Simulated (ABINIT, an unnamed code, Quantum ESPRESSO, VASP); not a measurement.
Code comparison for As2Ru (Pnnm, 6 atoms in the cell)

Self-consistent single point.

```
As2Ru
1.0
    5.43556     0.00000     0.00000
    0.00000     6.20595     0.00000
    0.00000     0.00000     3.00115
As Ru
4 2
Cartesian
  1.78950   5.37652   1.50057
  3.64606   0.82943   1.50057
  4.50728   3.93240   0.00000
  0.92828   2.27355   0.00000
  2.71778   3.10297   1.50057
  0.00000   0.00000   0.00000
```

Shared settings, as the unnamed code writes them: kpoints.mp_grid.grid = 3 3 5; scf.occupations.method = fermi_dirac; scf.occupations.width = 0.01 eV. Potentials and cutoffs stand in the table.

| code | model | pressure (GPa) | largest force (eV/Å) | gap on the mesh (eV) | cutoff |
|---|---|---|---|---|---|
| unnamed code | LDA (PW92), PAW files made with PBE | -6.29 | 0.149 | 0.581 | 420 eV |
| Quantum ESPRESSO | LDA (PZ), GBRV 1.5 ultrasoft (LDA) pseudopotentials | -5.24 | 0.164 | 0.585 | 40 Ry |
| ABINIT | LDA (PW92), PAW (JTH v2.0 LDA PAW) | -6.11 | 0.153 | 0.570 | 20 Ha |
| VASP | LDA (PZ), VASP's LDA PAW potentials (set 64) | -5.82 | 0.165 | – | 300 eV |

A dash marks a value that a program does not give, or that is left out as unsure.

No gap is tabulated for VASP: it is not read from that output, or partly filled or unconverged empty levels leave it unsure.

Gaps are read on the mesh. They change with the mesh (the 3 3 6 mesh below gives larger ones), and the band path can give a smaller gap, so these values are not converged in the mesh.

The spread over the programs that give each value: pressure within 1.05 GPa; largest force within 0.016 eV/Å; gap on the mesh within 0.015 eV.

The unnamed code's pressure is given at a fixed set of plane waves, as the other plane-wave codes print theirs; with its correction for the finite basis it is -6.18 GPa. The same LDA comes in different parametrisations, which differ slightly.

On the base mesh (3 3 6) the same programs gave: Quantum ESPRESSO pressure -5.22 GPa, gap on the mesh 0.667 eV; ABINIT pressure -6.09 GPa, gap on the mesh 0.649 eV; the unnamed code pressure -6.27 GPa, gap on the mesh 0.664 eV; VASP pressure -5.80 GPa.

The values differ from the base mesh's, so the mesh still matters here: the table compares the programs at equal settings.

VASP's run is marked for a possible Pulay error in its stress at this cutoff; no cutoff test was made.

The starting cell comes from a database of computed structures (which also holds hypothetical and non-ambient phases and stackings), without a prior relaxation at this level.

Left out of this page: GPAW, Elk, FLEUR and SIESTA (not drawn, or without a comparable value); CP2K (on another mesh).

Keys are those of the unnamed code.
